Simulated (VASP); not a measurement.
# Bi2TeI2 (a cell with a defect) in VASP: single point with PBE

Aim: the single point of Bi2TeI2 (a cell with a defect) with PBE.

Everything below comes from runs of VASP 6.6.1. Logs are shortened: lines on timing, memory, paths and dates and some standing lists are left out, and cuts for length are marked.

**1. The structure**

The cell holds a defect, 5 atoms: a = 7.755 Å, b = 4.476 Å, c = 7.039 Å, α = 90.02°, β = 90.00°, γ = 90.04°.

The cell was built by a generator and needn't be a form met in nature.

**2. Single point, PBE, collinear spin, zero start**

The input, INCAR:

```
PREC = Accurate ; ENCUT = 520
EDIFF = 1E-7 ; ISMEAR = -1
SIGMA = 0.1 ; LREAL = F
LASPH = T ; NELM = 150
ALGO = Normal ; ISIF = 2
LWAVE = F ; LCHARG = T
ISPIN = 2 ; MAGMOM = 0 0 0 0 0
LORBIT = 11 ; GGA = PE
LELF = T ; LVHAR = T
NBANDS = 37
```

The input, KPOINTS:

```
Automatic mesh
0
Gamma
  3 4 3
  0.5 0.5 0
```

The input, POSCAR:

```
Bi2TeI2
1.0
    6.7170540000      3.8752630000     -0.0002540000
   -2.2394120000      3.8759460000     -0.0008980000
    0.0005060000     -0.0013380000      7.0393830000
Te I Bi
1 2 2
Direct
    0.8404200000      0.5440650000      0.4020040000
    0.1423720000      0.4958550000      0.7434490000
    0.6692340000      0.0116700000      0.7914140000
    0.9701740000      0.0230460000      0.0092850000
    0.5191150000      0.4635500000      0.0512960000
```

Potentials or basis: VASP PAW PBE potentials, release 64 (Te, I, Bi_d).

Command:

```console
cat potpaw_PBE.64/Te/POTCAR potpaw_PBE.64/I/POTCAR potpaw_PBE.64/Bi_d/POTCAR > POTCAR
mpirun -np 1 vasp_std > vasp.out
```

OUTCAR:

```text
PREC = Accurate
   ENCUT = 520
   EDIFF = 1E-7
   ISMEAR = -1
   LREAL = F
   LASPH = T
   NELM = 150
   ISIF = 2
   ISPIN = 2
   LORBIT = 11
   GGA = PE

 ion  position               nearest neighbor table
   1  0.840  0.544  0.402-   2 3.36   5 3.53   4 3.64   4 3.75
   2  0.142  0.496  0.743-   4 3.12   4 3.29   1 3.36   5 3.64
   3  0.669  0.012  0.791-   4 2.79   5 2.97   5 3.27
   4  0.970  0.023  0.009-   3 2.79   2 3.12   2 3.29   1 3.64   1 3.75
   5  0.519  0.464  0.051-   3 2.97   3 3.27   1 3.53   2 3.64

  LATTYP: Found a triclinic cell.
 ALAT       =     8.3436275338
 B/A-ratio  =     1.9264590245
 C/A-ratio  =     0.5365021383
 COS(alpha) =     0.0000464210
 COS(beta)  =     0.5368405800
 COS(gamma) =     0.7390263252

  Lattice vectors:

 A1 = (   2.2399180000,  -3.8772840000,   7.0402810000)
 A2 = (  -6.7160420000,  -3.8779390000,  14.0790200000)
 A3 = (   2.2394120000,  -3.8759460000,   0.0008980000)

Analysis of symmetry for initial positions (statically):
=====================================================================
 Subroutine PRICEL returns:
 Original cell was already a primitive cell.

 Routine SETGRP: Setting up the symmetry group for a
 triclinic supercell.

 Subroutine GETGRP returns: Found  1 space group operations
 (whereof  1 operations were pure point group operations)
 out of a pool of  2 trial point group operations.

The static configuration has the point symmetry C_1 .

Analysis of symmetry for dynamics (positions and initial velocities):
=====================================================================
 Subroutine PRICEL returns:
 Original cell was already a primitive cell.

 Routine SETGRP: Setting up the symmetry group for a
 triclinic supercell.

 Subroutine GETGRP returns: Found  1 space group operations
 (whereof  1 operations were pure point group operations)
 out of a pool of  2 trial point group operations.

The dynamic configuration has the point symmetry C_1 .

Analysis of structural, dynamic, and magnetic symmetry:
=====================================================================
 Subroutine PRICEL returns:
 Original cell was already a primitive cell.

 Routine SETGRP: Setting up the symmetry group for a
 triclinic supercell.

 Subroutine GETGRP returns: Found  1 space group operations
 (whereof  1 operations were pure point group operations)
 out of a pool of  2 trial point group operations.

The overall configuration has the point symmetry C_1 .

 Subroutine INISYM returns: Found  1 space group operations
[... 127 lines left out ...]
 spin polarized calculation
  energy-cutoff  :      520.00
  volume of cell :      244.36
 maximum number of plane-waves:      6596
 NGX is ok and might be reduce to    60
   NGX = 29   NGY = 17   NGZ = 27

 number of electron      50.0000006 magnetization      -0.0000044

 number of electron      50.0000006 magnetization       0.0000001

 Free energy of the ion-electron system (eV)
  ---------------------------------------------------
  ext. energy  EPLUGINS =         0.00000000
  ---------------------------------------------------
  free energy    TOTEN  =       -12.05538156 eV

  energy without entropy =      -11.92034948  energy(sigma->0) =      -11.98786552

 E-fermi :   3.3403     XC(G=0):  -7.5542

 val. band max:        3.2038469097   @ k =   0.1667   0.3750   0.0000
 cond. band min:       3.4379849031   @ k =   0.5000   0.3750   0.0000
 fundamental gap:      0.2341379934
 Fermi energy:         3.3402605374

 spin component 1

 k-point     1 :       0.1667    0.1250    0.0000
  band No.  band energies     occupation
      1     -20.8354      1.00000
      2     -20.7855      1.00000
      3     -20.7583      1.00000
      4     -20.7064      1.00000
      5     -20.7010      1.00000
      6     -20.0344      1.00000
[... 709 lines left out ...]
     36       9.0587      0.00000
     37       9.5908      0.00000
 Fermi energy:         3.3402605374

 spin component 2

 k-point     1 :       0.1667    0.1250    0.0000
  band No.  band energies     occupation
      1     -20.8354      1.00000
      2     -20.7855      1.00000
      3     -20.7583      1.00000
      4     -20.7064      1.00000
      5     -20.7010      1.00000
      6     -20.0344      1.00000
[... 709 lines left out ...]
     36       9.0587      0.00000
     37       9.5908      0.00000

------------------------ aborting loop because EDIFF is reached ----------------------------------------

  FORCE on cell =-STRESS in cart. coord.  units (eV):
  Direction    XX          YY          ZZ          XY          YZ          ZX
  --------------------------------------------------------------------------------------
  -------------------------------------------------------------------------------------
  Total        0.4648380      0.3650042     -1.6639059      0.3388227     -0.2689501      0.7049992
  in kB        3.0477712      2.3931980    -10.9096173      2.2215353     -1.7634066      4.6224196
  external PRESSURE =      -1.8228827 kB  Pullay stress =       0.0000000 kB

 VOLUME and BASIS-vectors are now :
 -----------------------------------------------------------------------------
  energy-cutoff  :      520.00
  volume of cell :      244.36
      direct lattice vectors                 reciprocal lattice vectors
     6.717054000  3.875263000 -0.000254000     0.111656099  0.064511738  0.000004236
    -2.239412000  3.875946000 -0.000898000    -0.111636428  0.193501170  0.000044804
     0.000506000 -0.001338000  7.039383000    -0.000010212  0.000027012  0.142057911

 POSITION                                       TOTAL-FORCE (eV/Angst)
 -----------------------------------------------------------------------------------
      4.42696      5.36508      2.82916        -0.234361     -0.315861     -2.198419
     -0.15373      2.47264      5.23294         0.207123      0.319449     -0.019908
      4.46955      2.63763      5.57089        -0.502951     -0.371073     -1.537966
      6.46511      3.84899      0.06509         0.750814      0.465307      2.249799
      2.44887      3.80833      0.36054        -0.220625     -0.097822      1.506495
 -----------------------------------------------------------------------------------
    total drift:                                0.000823      0.000869     -0.000419

  FREE ENERGIE OF THE ION-ELECTRON SYSTEM (eV)
  ---------------------------------------------------
  free  energy   TOTEN  =       -12.0553815610 eV

  energy  without entropy=      -11.9203494763  energy(sigma->0) =      -11.98786552

 total charge

# of ion       s       p       d       tot
------------------------------------------
    1        1.415   1.820   0.011   3.246
    2        1.530   2.708   0.019   4.257
    3        1.542   2.689   0.047   4.278
    4        1.602   1.076   9.932  12.610
    5        1.572   1.179   9.908  12.659
--------------------------------------------------
tot          7.661   9.472  19.917  37.049

 magnetization (x)

# of ion       s       p       d       tot
------------------------------------------
    1        0.000   0.000   0.000   0.000
    2        0.000   0.000  -0.000   0.000
    3        0.000   0.000   0.000   0.000
    4        0.000  -0.000  -0.000  -0.000
    5        0.000   0.000   0.000   0.000
--------------------------------------------------
tot          0.000   0.000  -0.000   0.000
```

OSZICAR:

```text
N       E                     dE             d eps       ncg     rms          rms(c)
DAV:   1     0.444927894698E+03    0.44493E+03   -0.21166E+04  2664   0.125E+03
DAV:   2     0.352985725294E+02   -0.40963E+03   -0.39246E+03  2971   0.312E+02
DAV:   3    -0.106522508279E+02   -0.45951E+02   -0.45180E+02  3255   0.124E+02
DAV:   4    -0.126158639562E+02   -0.19636E+01   -0.19575E+01  3267   0.285E+01
DAV:   5    -0.126890211466E+02   -0.73157E-01   -0.73152E-01  3902   0.525E+00    0.838E+00
DAV:   6    -0.120697852337E+02    0.61924E+00   -0.10210E+00  3287   0.666E+00    0.575E+00
DAV:   7    -0.120575195998E+02    0.12266E-01   -0.25685E-01  2939   0.222E+00    0.303E+00
DAV:   8    -0.120537082663E+02    0.38113E-02   -0.62246E-02  3094   0.105E+00    0.649E-01
DAV:   9    -0.120548234691E+02   -0.11152E-02   -0.56985E-03  3104   0.365E-01    0.356E-01
DAV:  10    -0.120553135942E+02   -0.49013E-03   -0.15889E-03  3150   0.176E-01    0.953E-02
DAV:  11    -0.120553298957E+02   -0.16301E-04   -0.18996E-04  3233   0.627E-02    0.547E-02
DAV:  12    -0.120553506485E+02   -0.20753E-04   -0.30311E-05  3022   0.229E-02    0.287E-02
DAV:  13    -0.120553768344E+02   -0.26186E-04   -0.22848E-05  2899   0.177E-02    0.113E-02
DAV:  14    -0.120553794143E+02   -0.25799E-05   -0.21272E-06  3211   0.674E-03    0.686E-03
DAV:  15    -0.120553809127E+02   -0.14984E-05   -0.10918E-06  2646   0.385E-03    0.159E-03
DAV:  16    -0.120553814685E+02   -0.55577E-06   -0.53540E-07  2706   0.279E-03    0.164E-03
DAV:  17    -0.120553815610E+02   -0.92516E-07   -0.35623E-08  2332   0.951E-04
   1 F= -.12055382E+02 E0= -.11987866E+02  d E =-.135032E+00  mag=     0.0000
```

stdout:

```text
POSCAR found type information on POSCAR TeI Bi
 POSCAR found :  3 types and       5 ions
 scaLAPACK will be used
 LDA part: xc-table for (Slater+PW92), standard interpolation
 POSCAR, INCAR and KPOINTS ok, starting setup
 FFT: planning ... GRIDC
 FFT: planning ... GRID_SOFT
 FFT: planning ... GRID
 WAVECAR not read
 entering main loop
```

It took 4.2 min on 1 thread of Intel Xeon Platinum 8488C (Sapphire Rapids), shared host; peak memory 0.56 GiB.

Results:

```yaml
Free_energy: -12.0554 eV
Pressure: -0.2 GPa
Largest_force: 2.417 eV/Å
Band_gap_on_the_k_mesh: 0.23 eV, indirect (least direct gap 0.28 eV)
Net_moment: 0.00 μB per cell
Valence_electrons_inside_the_program's_atomic_spheres: Te 3.25; I 4.26, 4.28; Bi 12.61, 12.66
```

Forces on the atoms (eV/Å):
```
Te  -0.234 -0.316 -2.198
I    0.207  0.319 -0.020
I   -0.503 -0.371 -1.538
Bi   0.751  0.465  2.250
Bi  -0.221 -0.098  1.506
```

Caveat: spin-orbit coupling is left out, which as a rule narrows the gap of such compounds by several tenths of an eV.
